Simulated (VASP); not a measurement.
Set up this calculation in VASP 6.6.1, as the native input.

| Item | Value |
| --- | --- |
| Task | single point |
| Functional | LDA |
| Potentials or basis | VASP PAW LDA potentials, release 64 (Ra_sv, Se) |
| Cutoff | 520 eV |
| k mesh | 6 × 6 × 6 |
| Occupations | gaussian, width 0.05 eV |
| Spin | no spin polarisation |
| Dipole correction | no |
| Further INCAR settings | ALGO = Normal; EDIFF = 1e-06; NBANDS = 15 |

The structure of RaSe lies in POSCAR:

```
RaSe
1.0
    0.0000000000      3.6680633871      3.6680633871
    3.6680633871      0.0000000000      3.6680633871
    3.6680633871      3.6680633871      0.0000000000
Ra Se
1 1
Direct
    0.0000000000      0.0000000000      0.0000000000
    0.2500000000      0.2500000000      0.2500000000
```

The cell comes from a database or a generator and needn't be the stable form of this composition.

The input as run:

INCAR

```
SYSTEM = RaSe
PREC = Accurate
ENCUT = 520
EDIFF = 1E-6
ISMEAR = 0
SIGMA = 0.05
LREAL = .FALSE.
LASPH = .TRUE.
NELM = 100
ALGO = Normal
ISIF = 2
LWAVE = .FALSE.
LCHARG = .FALSE.
GGA = CA
NBANDS = 15
```

KPOINTS

```
Automatic mesh
0
G
  6 6 6
  0 0 0
```

Potentials or basis: VASP PAW LDA potentials, release 64 (Ra_sv, Se).

Command:

```console
$ cat potpaw_LDA.64/Ra_sv/POTCAR potpaw_LDA.64/Se/POTCAR > POTCAR
$ mpirun -np 1 vasp_std > vasp.out
```

It gave:

* Pressure: 0.1 GPa
* Band gap on the k mesh: 1.76 eV, indirect (least direct gap 2.53 eV)

Caveat: spin-orbit coupling is left out, which moves the levels of the heavy elements.

It took 27 s on 1 thread of Intel(R) Xeon(R) Platinum 8259CL CPU @ 2.50GHz (Skylake/Cascade Lake) (shared host), peak memory 0.21 GiB.
